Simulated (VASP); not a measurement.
A VASP calculation is set up with these files.

### INCAR
```
SYSTEM = Os
PREC = Accurate
ENCUT = 400
EDIFF = 1E-6
NELM = 100
ALGO = Normal
LREAL = .FALSE.
LASPH = .TRUE.
ISMEAR = 1
SIGMA = 0.1
GGA = PE
LMAXMIX = 6
LWAVE = .FALSE.
LCHARG = .FALSE.
ISIF = 3
IBRION = 3
NSW = 40
EDIFFG = -0.01
POTIM = 2.0
```

File POSCAR:
```
Os
1
    1.3650000000    -2.3642490000     0.0000000000
    1.3650000000     2.3642490000     0.0000000000
    0.0000000000     0.0000000000     4.3200000000
Os
2
Direct
  0.3667148616   0.7211972263   0.2500000000
  0.6666670000   0.3333330000   0.7500000000
```

KPOINTS:
```
Automatic mesh
0
Gamma
12 12 7
0 0 0
```

POTCAR, in this order: Os (PBE.64 set). Program: vasp_std.

Problem. What happens when VASP runs on this input?

Solution. There is a fault: POTIM is too large for the ionic optimiser. VASP stops with an error: Orbital orthonormalization failed in the inversion of matrix LAPACK: Routine ZPOTRF failed! kpoint: 1 spin: 1 Possible solutions for this issue are: - Please check whether the atoms are too close to each other. - Decreasing POTIM might help during relaxations or MDs. - Deleting CHGCAR or WAVECAR if incompatible with the structure. - Try calculating without symmetrizing (ISYM = 0 or ISYM = -1). ----> I REFUSE TO CONTINUE WITH THIS SICK JOB ... BYE!!! <----

**standard output**
```
...
DAV:  11    -0.223952366633E+02    0.24172E-04   -0.48914E-06  7380   0.271E-02    0.851E-04
DAV:  12    -0.223952358781E+02    0.78516E-06   -0.10484E-07  3804   0.393E-03
   1 F= -.22395236E+02 E0= -.22395029E+02  d E =-.223952E+02
quench:  g(F)=  0.646E+00 g(S)=  0.110E+01 dE (1.order)=-0.350E+01
 bond charge predicted
       N       E                     dE             d eps       ncg     rms          rms(c)
DAV:   1    -0.562099415054E+02   -0.33815E+02   -0.22109E+03 10976   0.189E+02    0.540E+01
DAV:   2    -0.212733278693E+02    0.34937E+02   -0.11385E+02  7440   0.980E+01    0.313E+01
DAV:   3    -0.123039436244E+02    0.89694E+01   -0.17492E+01  8276   0.246E+01    0.240E+01
DAV:   4    -0.110110651537E+02    0.12929E+01   -0.25001E+00  7772   0.101E+01    0.123E+01
DAV:   5    -0.100375079189E+02    0.97356E+00   -0.29218E+00  7764   0.106E+01    0.205E+00
DAV:   6    -0.100233774296E+02    0.14130E-01   -0.18354E-01 10296   0.238E+00    0.802E-01
DAV:   7    -0.100260951180E+02   -0.27177E-02   -0.67019E-03  7752   0.546E-01    0.179E-01
DAV:   8    -0.100267912123E+02   -0.69609E-03   -0.10818E-03  8604   0.237E-01    0.106E-01
DAV:   9    -0.100268247739E+02   -0.33562E-04   -0.14873E-04  7920   0.793E-02    0.482E-02
DAV:  10    -0.100268261987E+02   -0.14248E-05   -0.44515E-05  8820   0.390E-02    0.624E-03
DAV:  11    -0.100268271553E+02   -0.95657E-06   -0.24067E-06  5304   0.101E-02

 -----------------------------------------------------------------------------
|                                                                             |
|               ----> ADVICE to this user running VASP <----                  |
|                                                                             |
|     Your highest band is occupied at some k-points! Unless you are          |
|     performing a calculation for an insulator or semiconductor, without     |
|     unoccupied bands, you have included TOO FEW BANDS!! Please increase     |
|     the parameter NBANDS in file INCAR to ensure that the highest band      |
|     is unoccupied at all k-points. It is always recommended to include      |
|     a few unoccupied bands to accelerate the convergence of                 |
|     molecular-dynamics runs (even for insulators or semiconductors),        |
|     since the presence of unoccupied bands improves wavefunction            |
|     prediction and helps to suppress 'band-crossings'.                      |
|                                                                             |
 -----------------------------------------------------------------------------

   2 F= -.10026827E+02 E0= -.10025110E+02  d E =0.123684E+02
quench:  g(F)=  0.725E-01 g(S)=  0.681E+02 dE (1.order)=-0.119E+03
 bond charge predicted

 -----------------------------------------------------------------------------
|                                                                             |
|     EEEEEEE  RRRRRR   RRRRRR   OOOOOOO  RRRRRR      ###     ###     ###     |
|     E        R     R  R     R  O     O  R     R     ###     ###     ###     |
|     E        R     R  R     R  O     O  R     R     ###     ###     ###     |
|     EEEEE    RRRRRR   RRRRRR   O     O  RRRRRR       #       #       #      |
|     E        R   R    R   R    O     O  R   R                               |
|     E        R    R   R    R   O     O  R    R      ###     ###     ###     |
|     EEEEEEE  R     R  R     R  OOOOOOO  R     R     ###     ###     ###     |
|                                                                             |
|     Orbital orthonormalization failed in the inversion of matrix            |
|     LAPACK: Routine ZPOTRF failed! kpoint: 1 spin: 1                        |
|                                                                             |
|     Possible solutions for this issue are:                                  |
|     - Please check whether the atoms are too close to each other.           |
|     - Decreasing POTIM might help during relaxations or MDs.                |
|     - Deleting CHGCAR or WAVECAR if incompatible with the structure.        |
|     - Try calculating without symmetrizing (ISYM = 0 or ISYM = -1).         |
|                                                                             |
|       ---->  I REFUSE TO CONTINUE WITH THIS SICK JOB ... BYE!!! <----       |
|                                                                             |
 -----------------------------------------------------------------------------
```

To mend it, set IBRION = 2, remove POTIM.

The mended run (PBE GGA, plane waves, VASP's PBE PAW potentials (set 64)) converges, and its OSZICAR ends with
```
  10 F= -.22503116E+02 E0= -.22503144E+02  d E =-.477204E-05
```

The compound is Os in the hcp structure. In the starting cell atoms are displaced from their ideal sites. VASP warned that the highest band is occupied, so more bands are needed.
